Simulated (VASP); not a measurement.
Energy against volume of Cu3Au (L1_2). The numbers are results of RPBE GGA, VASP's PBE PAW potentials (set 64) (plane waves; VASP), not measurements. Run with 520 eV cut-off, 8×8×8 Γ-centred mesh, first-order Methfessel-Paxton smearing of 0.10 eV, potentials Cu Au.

```
V (Å³/atom)  E (eV/atom)
-----------  -----------
13.135          -3.12251
13.554          -3.14108
13.973          -3.14772
14.392          -3.14444
```

**Question.** Fit these four points and predict the energy of the run at 14.811 Å³/atom.

**Answer.** A cubic in V^(−2/3), the third-order Birch-Murnaghan form, passes through the four points with V0 = 14.03 Å³/atom and B0 = 123 GPa, and gives -3.1329 eV/atom there. The run gave -3.1330 eV/atom, -0.1 meV/atom from the fit; all five points give B0 = 123 GPa.

The compound is Cu3Au in the L1_2 structure. It was relaxed first, which changed the volume by +6 %.
